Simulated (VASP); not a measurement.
A run of VASP 6.6.1 is set up as follows.

POSCAR

```
HI2O
1.0
    0.0045757200      3.6254613600      0.0078640600
    7.2174883500     -1.8036664500     -0.0160066000
    1.8750316400     -0.0123198600     -6.7698387700
H I O
2 4 2
Direct
    0.9991400000      0.9925800000      0.7057660000
    0.9823180000      0.0032390000      0.2888160000
    0.1738930000      0.2669790000      0.9328860000
    0.8712730000      0.7516530000      0.0705100000
    0.1373270000      0.3153250000      0.4144660000
    0.8196820000      0.6971990000      0.5793760000
    0.5061330000      0.9947090000      0.6997920000
    0.5113550000      0.9952180000      0.2854160000
```

The input INCAR.step1:

```
PREC     = Accurate       # precision mode
ENCUT    = 520            # plane-wave cutoff, eV
ISMEAR   = -1             # smearing method
SIGMA    = 0.1            # smearing width, eV
LREAL    = F              # projectors in reciprocal space
LASPH    = T              # aspherical terms in the spheres
NELM     = 100            # most SCF steps
NBANDS   = 31             # bands
GGA      = PE             # functional
ALGO     = Normal         # electronic algorithm
EDIFF    = 1E-4           # SCF threshold, eV
LWAVE    = T              # write WAVECAR
LCHARG   = F              # write CHGCAR
```

The input INCAR.step2:

```
PREC     = Accurate       # precision mode
ENCUT    = 520            # plane-wave cutoff, eV
EDIFF    = 1E-6           # SCF threshold, eV
ISMEAR   = -1             # smearing method
SIGMA    = 0.1            # smearing width, eV
LREAL    = F              # projectors in reciprocal space
LASPH    = T              # aspherical terms in the spheres
NELM     = 100            # most SCF steps
ALGO     = Normal         # electronic algorithm
ISIF     = 2              # what is computed and relaxed
LWAVE    = F              # write WAVECAR
LCHARG   = F              # write CHGCAR
METAGGA  = R2SCAN         # meta-GGA
LMIXTAU  = T            
NBANDS   = 31             # bands
ISTART   = 1
```

KPOINTS

```
Automatic mesh
0
Gamma
  5 3 3
  0 0.5 0.5
```

Potentials or basis: VASP PAW PBE potentials, release 64 (H, I, O).

Launch:

```console
$ cat potpaw_PBE.64/H/POTCAR potpaw_PBE.64/I/POTCAR potpaw_PBE.64/O/POTCAR > POTCAR
$ cp INCAR.step1 INCAR
$ mpirun -np 1 vasp_std > vasp.out
$ cp INCAR.step2 INCAR
$ mpirun -np 1 vasp_std > vasp.out
```

Task: Predict the pressure.

Result: -6.7 GPa.

Task: What does it give for the band gap on the k mesh?

Result: None (metal or under the smearing width).

Stress tensor (GPa, compression positive):
```
  0.16   0.73   0.87
  0.73 -17.31   0.24
  0.87   0.24  -2.89
```

Caveat: the PAW data sets were made with another functional, which shifts forces and pressure a little. Spin-orbit coupling is left out, which matters for the levels of I.

The r2SCAN single point behind this (8 atoms in its input) needed 6.1 min (wall time) on one MPI rank of Intel Xeon Platinum 8488C (Sapphire Rapids). The host was shared with other jobs, which can slow a run.
